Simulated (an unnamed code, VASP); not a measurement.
# ZrSi2N4 (ZrSi2N4, 3 layers, AA') in two plane-wave programs, part 2 of 2

One calculation is typed for both programs; each brings its own data sets. How far apart do they land? The structure shown is the start of the unnamed-code relaxation below; VASP solves that cell, so the two are compared at the walk's first step.

VASP 6.6.1 and the unnamed code.

So far: The starting structure; the unnamed code: relaxation, LDA.

## (3) VASP: single point, LDA, start cell

Level of this step: LDA; plane waves and PAW (N, Si, Zr_sv) (VASP).

The same cell, functional (in two slightly different forms), mesh and smearing now go to VASP, with its own data sets.

Lines of VASP's logs that name or quote its potential files are left out.

File INCAR:

```
SYSTEM = ZrSi2N4
PREC = Accurate
ENCUT = 520
EDIFF = 1E-06
NELM = 120
ISMEAR = -1
SIGMA = 0.05
LREAL = .FALSE.
ALGO = Normal
GGA = PW92
NBANDS = 81
LASPH = .TRUE.
LORBIT = 11
LWAVE = .FALSE.
LCHARG = .FALSE.
ISIF = 2
LDIPOL = .TRUE.
IDIPOL = 3
DIPOL = 0.5 0.5 0.5
LVHAR = .TRUE.
GGA_COMPAT = .FALSE.
EFERMI = MIDGAP
NELMDL = -8
KPAR = 4
```

File POSCAR:

```
ZrSi2N4
1.0
    2.9200000000      0.0000000000      0.0000000000
   -1.4600000000      2.5287940000      0.0000000000
    0.0000000000      0.0000000000     88.5924570000
N Si Zr
12 6 3
Direct
    0.0000000000      0.0000000000      0.3375005166
    0.3333333333      0.6666666667      0.3625526720
    0.3333333333      0.6666666667      0.3967010419
    0.0000000000      0.0000000000      0.4217531973
    0.3333333333      0.6666666667      0.4578736540
    0.0000000000      0.0000000000      0.4829258150
    0.0000000000      0.0000000000      0.5170741850
    0.3333333333      0.6666666667      0.5421263460
    0.0000000000      0.0000000000      0.5782468027
    0.3333333333      0.6666666667      0.6032989581
    0.3333333333      0.6666666667      0.6374473280
    0.0000000000      0.0000000000      0.6624994834
    0.3333333333      0.6666666667      0.3427992972
    0.3333333333      0.6666666667      0.4164544167
    0.0000000000      0.0000000000      0.4631724402
    0.0000000000      0.0000000000      0.5368275598
    0.3333333333      0.6666666667      0.5835455833
    0.3333333333      0.6666666667      0.6572007028
    0.0000000000      0.0000000000      0.3796268569
    0.3333333333      0.6666666667      0.5000000000
    0.0000000000      0.0000000000      0.6203731431
```

File KPOINTS:

```
Automatic mesh
0
Gamma
11 11 1
0 0 0
```

PAW data sets: N, Si and Zr_sv (LDA family, release 64).

Launch:

```sh
$ mpirun -np 4 vasp_std
```

Numbers of over 12 decimals in the logs are rounded to 6 here.

The log of the run:

```text
[banner, memory and clock lines left out]
running    4 mpi-ranks, on    1 nodes
 distrk:  each k-point on    1 cores,    4 groups
 distr:  one band on    1 cores,    1 groups

 POSCAR found type information on POSCAR N SiZr
 POSCAR found :  3 types and      21 ions
|                                                                             |
|               ----> ADVICE to this user running VASP <----                  |
|                                                                             |
|     You have a (more or less) 'large supercell' and for larger cells it     |
|     might be more efficient to use real-space projection operators.         |
|     Therefore, try LREAL= Auto in the INCAR file.                           |
|     Mind: For very accurate calculation, you might also keep the            |
|     reciprocal projection scheme (i.e. LREAL=.FALSE.).                      |
|                                                                             |

|                                                                             |
|               ----> ADVICE to this user running VASP <----                  |
|                                                                             |
|     You enforced a specific xc type in the INCAR file but a different       |
|     [... a line on the potential file left out ...]
|     I HOPE YOU KNOW WHAT YOU ARE DOING!                                     |
|                                                                             |

 LDA part: xc-table for (Slater(with rela. corr.)+PW92), standard interpolation
|                                                                             |
|           W    W    AA    RRRRR   N    N  II  N    N   GGGG   !!!           |
|           W    W   A  A   R    R  NN   N  II  NN   N  G    G  !!!           |
|           W    W  A    A  R    R  N N  N  II  N N  N  G       !!!           |
|           W WW W  AAAAAA  RRRRR   N  N N  II  N  N N  G  GGG   !            |
|           WW  WW  A    A  R   R   N   NN  II  N   NN  G    G                |
|           W    W  A    A  R    R  N    N  II  N    N   GGGG   !!!           |
|                                                                             |
|     One of the lattice vectors is very long (>50 A), but AMIN is rather     |
|     large. This can spoil convergence since charge sloshing might occur     |
|     along the long lattice vector. If problems with convergence are         |
|     observed, try to decrease AMIN to a smaller value (e.g. 0.01).          |
|     Note: This warning only applies if the self-consistency cycle is        |
|     used.                                                                   |
|                                                                             |

 POSCAR, INCAR and KPOINTS ok, starting setup
 FFT: planning ... GRIDC
 FFT: planning ... GRID_SOFT
 FFT: planning ... GRID
 WAVECAR not read
 entering main loop
       N       E                     dE             d eps       ncg     rms          rms(c)
DAV:   1     0.111418178827E+04    0.11142E+04   -0.55045E+04  2920   0.124E+03
DAV:   2    -0.706782454348E+02   -0.11849E+04   -0.11468E+04  3431   0.337E+02
DAV:   3    -0.216768112167E+03   -0.14609E+03   -0.14402E+03  3254   0.113E+02
DAV:   4    -0.225307354215E+03   -0.85392E+01   -0.85008E+01  4296   0.260E+01
DAV:   5    -0.225705550286E+03   -0.39820E+00   -0.39811E+00  4064   0.417E+00
DAV:   6    -0.225713335674E+03   -0.77854E-02   -0.77851E-02  4024   0.656E-01
DAV:   7    -0.225713760548E+03   -0.42487E-03   -0.42487E-03  4024   0.111E-01
DAV:   8    -0.225713770942E+03   -0.10394E-04   -0.10394E-04  3896   0.218E-02    0.483E+01
DAV:   9    -0.197105873093E+03    0.28608E+02   -0.18993E+02  2995   0.379E+01    0.241E+01
DAV:  10    -0.196893679268E+03    0.21219E+00   -0.44240E+01  3102   0.226E+01    0.170E+01
DAV:  11    -0.192800137691E+03    0.40935E+01   -0.80435E+00  3054   0.109E+01    0.428E+00
DAV:  12    -0.197472030133E+03   -0.46719E+01   -0.23615E+01  4224   0.725E+00    0.136E+01
DAV:  13    -0.193031202585E+03    0.44408E+01   -0.60940E+01  3472   0.588E+00    0.377E+00
DAV:  14    -0.192962343275E+03    0.68859E-01   -0.60944E+00  3247   0.338E+00    0.218E+00
[...]
DAV:  31    -0.192812756274E+03   -0.19564E-04   -0.18392E-06  2286   0.396E-03    0.216E-03
DAV:  32    -0.192812758269E+03   -0.19957E-05   -0.30814E-07  1905   0.205E-03    0.174E-03
DAV:  33    -0.192812762230E+03   -0.39601E-05   -0.21792E-07  1774   0.170E-03    0.978E-04
DAV:  34    -0.192812765811E+03   -0.35819E-05   -0.72255E-08  1822   0.109E-03    0.832E-04
DAV:  35    -0.192812769633E+03   -0.38213E-05   -0.57164E-08  1846   0.659E-04    0.580E-04
DAV:  36    -0.192812771727E+03   -0.20938E-05   -0.55032E-08  1771   0.696E-04    0.625E-04
DAV:  37    -0.192812773305E+03   -0.15783E-05   -0.43723E-08  1859   0.870E-04    0.482E-04
DAV:  38    -0.192812773875E+03   -0.57005E-06   -0.30072E-08  1739   0.623E-04
   1 F= -.19281277E+03 E0= -.19279889E+03  d E =-.277757E-01
```

OUTCAR, selected parts (step 3):

```text
ion  position               nearest neighbor table
   1  0.000  0.000  0.338-  13 1.75  13 1.75  13 1.75
   2  0.333  0.667  0.363-  13 1.75  19 2.26  19 2.27  19 2.27
   3  0.333  0.667  0.397-  14 1.75  19 2.26  19 2.27  19 2.27
   4  0.000  0.000  0.422-  14 1.75  14 1.75  14 1.75
   5  0.333  0.667  0.458-  15 1.75  15 1.75  15 1.75
   6  0.000  0.000  0.483-  15 1.75  20 2.26  20 2.27  20 2.27
   7  0.000  0.000  0.517-  16 1.75  20 2.26  20 2.27  20 2.27
   8  0.333  0.667  0.542-  16 1.75  16 1.75  16 1.75
   9  0.000  0.000  0.578-  17 1.75  17 1.75  17 1.75
  10  0.333  0.667  0.603-  17 1.75  21 2.26  21 2.27  21 2.27
  11  0.333  0.667  0.637-  18 1.75  21 2.26  21 2.27  21 2.27
  12  0.000  0.000  0.662-  18 1.75  18 1.75  18 1.75
  13  0.333  0.667  0.343-   1 1.75   1 1.75   1 1.75   2 1.75
  14  0.333  0.667  0.416-   4 1.75   4 1.75   4 1.75   3 1.75
  15  0.000  0.000  0.463-   5 1.75   6 1.75   5 1.75   5 1.75
  16  0.000  0.000  0.537-   8 1.75   7 1.75   8 1.75   8 1.75
  17  0.333  0.667  0.584-   9 1.75   9 1.75   9 1.75  10 1.75
  18  0.333  0.667  0.657-  12 1.75  12 1.75  12 1.75  11 1.75
  19  0.000  0.000  0.380-   2 2.26   3 2.26   2 2.27   2 2.27   3 2.27   3 2.27
  20  0.333  0.667  0.500-   6 2.26   7 2.26   6 2.27   7 2.27   6 2.27   7 2.27
  21  0.000  0.000  0.620-  11 2.26  10 2.26  11 2.27  11 2.27  10 2.27  10 2.27

  LATTYP: Found a hexagonal cell.
 ALAT       =     2.9200000000
 C/A-ratio  =    30.3398825342

 Subroutine GETGRP returns: Found 12 space group operations
 (whereof 12 operations were pure point group operations)

The static configuration has the point symmetry D_3h.

 Found     16 irreducible k-points:

   k-points           NKPTS =     16   k-points in BZ     NKDIM =     16   number of bands    NBANDS=     81

   dimension x,y,z NGX =    24 NGY =   24 NGZ =  672
   dimension x,y,z NGXF=    48 NGYF=   48 NGZF= 1344

   ENCUT  =  520.0 eV  38.22 Ry    6.18 a.u.   5.43  5.43164.72*2*pi/ulx,y,z

   NELECT =     120.0000    total number of electrons

 k-points in reciprocal lattice and weights: Automatic mesh
   0.00000000  0.00000000  0.00000000       0.008
   0.09090909  0.00000000  0.00000000       0.050
   0.18181818  0.00000000  0.00000000       0.050
   0.27272727  0.00000000  0.00000000       0.050
   0.36363636 -0.00000000  0.00000000       0.050
   0.45454545  0.00000000  0.00000000       0.050
   0.09090909  0.09090909  0.00000000       0.050
   0.18181818  0.09090909  0.00000000       0.099
   0.27272727  0.09090909  0.00000000       0.099
[...]
0.27272727  0.27272727  0.00000000       0.050
   0.36363636  0.27272727  0.00000000       0.050

 dipolmoment           0.000000      0.000000      0.000000 electrons x Angstroem

 average (electrostatic) potential at core
       1 -69.2591       2 -68.1558       3 -68.1589       4 -69.2737       5 -69.2725
       6 -68.1575       7 -68.1575       8 -69.2725       9 -69.2737      10 -68.1589
      11 -68.1558      12 -69.2591      13 -92.3528      14 -92.3616      15 -92.3603
      16 -92.3603      17 -92.3616      18 -92.3528      19 -84.0191      20 -84.0185
      21 -84.0191

 E-fermi :  -1.3652

 k-point     1 :       0.0000    0.0000    0.0000
  band No.  band energies     occupation
    ...
     56      -1.4157      1.46649
     57      -1.4154      1.46415
     58      -1.4154      1.46415
     59      -1.4154      1.46384
     60      -1.4154      1.46383
     61      -0.9905      0.00111
     62      -0.9310      0.00034
     63      -0.8667      0.00009
     64       2.2144      0.00000
     65       2.2144      0.00000
    ...

 k-point     2 :       0.0909    0.0000    0.0000
  band No.  band energies     occupation
    ...
     56      -1.6585      1.99435
     57      -1.6556      1.99402
     58      -1.5655      1.96430
     59      -1.5651      1.96401
     60      -1.5650      1.96392
     61      -0.9146      0.00024
     62      -0.8793      0.00012
     63      -0.8416      0.00006
     64       1.9276      0.00000
     65       1.9587      0.00000
    ...

 k-point     3 :       0.1818    0.0000    0.0000
  band No.  band energies     occupation
    ...
     56      -1.9870      1.99999
     57      -1.9866      1.99999
     58      -1.9325      1.99998
     59      -1.9317      1.99998
     60      -1.9313      1.99998
     61      -0.9589      0.00059
     62      -0.9563      0.00056
     63      -0.9535      0.00053
     64       1.7741      0.00000
     65       1.8287      0.00000
    ...

  Total       14.8203789     14.8203768    -48.5048246      0.0000000     -0.0000000     -0.0000000
  in kB       36.2975105     36.2975054   -118.7961786      0.0000000     -0.0000000     -0.0000000
  external PRESSURE =     -15.4003876 kB  Pullay stress =       0.0000000 kB

  energy-cutoff  :      520.00
  volume of cell :      654.17
      direct lattice vectors                 reciprocal lattice vectors
     2.920000000  0.000000000  0.000000000     0.342465753  0.197722709  0.000000000
    -1.460000000  2.528794000  0.000000000     0.000000000  0.395445418  0.000000000
     0.000000000  0.000000000 88.592457000     0.000000000  0.000000000  0.011287643

 POSITION                                       TOTAL-FORCE (eV/Angst)
 -----------------------------------------------------------------------------------
      0.00000      0.00000     29.90000         0.000000      0.000000     -0.327292
     -0.00000      1.68586     32.11943         0.000000      0.000000      3.455569
     -0.00000      1.68586     35.14472         0.000000      0.000000     -3.447385
      0.00000      0.00000     37.36415        -0.000000      0.000000      0.338689
     -0.00000      1.68586     40.56415        -0.000000      0.000000     -0.339152
      0.00000      0.00000     42.78358         0.000000     -0.000000      3.445035
      0.00000      0.00000     45.80887         0.000000     -0.000000     -3.445035
     -0.00000      1.68586     48.02830        -0.000000      0.000000      0.339152
      0.00000      0.00000     51.22831        -0.000000      0.000000     -0.338689
     -0.00000      1.68586     53.44774         0.000000      0.000000      3.447385
     -0.00000      1.68586     56.47302        -0.000000      0.000000     -3.455569
      0.00000      0.00000     58.69246         0.000000      0.000000      0.327292
     -0.00000      1.68586     30.36943         0.000000     -0.000000      1.204398
     -0.00000      1.68586     36.89472         0.000000      0.000000     -1.147352
      0.00000      0.00000     41.03358         0.000000      0.000000      1.148266
      0.00000      0.00000     47.55887         0.000000      0.000000     -1.148266
     -0.00000      1.68586     51.69774         0.000000      0.000000      1.147352
     -0.00000      1.68586     58.22303         0.000000      0.000000     -1.204398
      0.00000      0.00000     33.63208         0.000000      0.000000      0.001710
     -0.00000      1.68586     44.29623        -0.000000      0.000000      0.000000
      0.00000      0.00000     54.96038         0.000000     -0.000000     -0.001710
 -----------------------------------------------------------------------------------
    total drift:                                0.000001     -0.000009     -0.000000

  FREE ENERGIE OF THE ION-ELECTRON SYSTEM (eV)
  ---------------------------------------------------
  free  energy   TOTEN  =      -192.8127738749 eV

  energy  without entropy=     -192.7849981639  energy(sigma->0) =     -192.79888602

 vacuum level on the upper side and lower side of the slab         4.768         4.768

 total charge
# of ion       s       p       d       tot
------------------------------------------
    1        1.210   2.656   0.000   3.866
    2        1.227   2.498   0.000   3.725
    3        1.227   2.498   0.000   3.725
    4        1.210   2.655   0.000   3.866
    5        1.210   2.655   0.000   3.866
    6        1.227   2.498   0.000   3.725
    7        1.227   2.498   0.000   3.725
    8        1.210   2.655   0.000   3.866
    9        1.210   2.655   0.000   3.866
   10        1.227   2.498   0.000   3.725
   11        1.227   2.498   0.000   3.725
   12        1.210   2.656   0.000   3.866
   13        0.678   0.968   0.000   1.646
   14        0.677   0.968   0.000   1.645
   15        0.677   0.968   0.000   1.645
   16        0.677   0.968   0.000   1.645
   17        0.677   0.968   0.000   1.645
   18        0.678   0.968   0.000   1.646
   19        2.209   6.049   1.702   9.960
   20        2.209   6.049   1.702   9.960
   21        2.209   6.049   1.702   9.960
--------------------------------------------------
tot         25.314  54.874   5.106  85.295

[... 3 further parts left out ...]
```

## (4) Comparison

Known differences besides the potentials themselves: the unnamed code cuts the interaction across the vacuum, VASP repeats the sheet with a dipole correction (LDIPOL); the cutoff is 420 eV in the unnamed code and 520 eV in VASP; VASP's log shows a relativistic correction to its local exchange, the unnamed code's none. Total energies have different zeros and are not compared.

Forces on 9 of the 21 atoms, those with the largest forces and the largest differences (eV/Å; atoms numbered as in POSCAR):

```csv
atom,"unnamed code x, y, z","VASP x, y, z"
N2,"0.000, 0.000, 3.473","0.000, 0.000, 3.456"
N3,"0.000, 0.000, -3.465","0.000, 0.000, -3.447"
N6,"0.000, 0.000, 3.462","0.000, 0.000, 3.445"
N7,"0.000, 0.000, -3.462","0.000, 0.000, -3.445"
N10,"0.000, 0.000, 3.465","0.000, 0.000, 3.447"
N11,"0.000, 0.000, -3.473","0.000, 0.000, -3.456"
Si13,"0.000, 0.000, 1.227","0.000, 0.000, 1.204"
Si17,"0.000, 0.000, 1.170","0.000, 0.000, 1.147"
Si18,"0.000, 0.000, -1.227","0.000, 0.000, -1.204"
```

The forces differ by 8.8 meV/Å r.m.s., which is 0.8 % of the r.m.s. force of 1.129 eV/Å (both taken over all components). Where the cell holds vacuum, a pressure given here is an average over it and none of the material.

## (5) What came out

```json
{
 "r.m.s. force difference (single point, LDA, start cell)": "0.78 % of the r.m.s. force"
}
```

In words: The r.m.s. force difference is 0.78 % of the r.m.s. force (single point, LDA, start cell), within the 3 % picked in this series as the mark of a large difference. How closely two codes agree says nothing of how well the functional describes the real material.

[Lines on the potential files, build, host, timing and source positions are cut from VASP's logs without a mark.]

[Logs are printed without paths, hosts, clocks, repeated set-up lines and the standing remarks that a program may print on its own settings, such as how far it seeks lower states.]

[Hosts, paths, dates, database ids (printed as entryN), source tags and the programs' standing remarks are cut or masked in the printed files.]

[VASP runs that did not converge can be left out without a line of their own.]
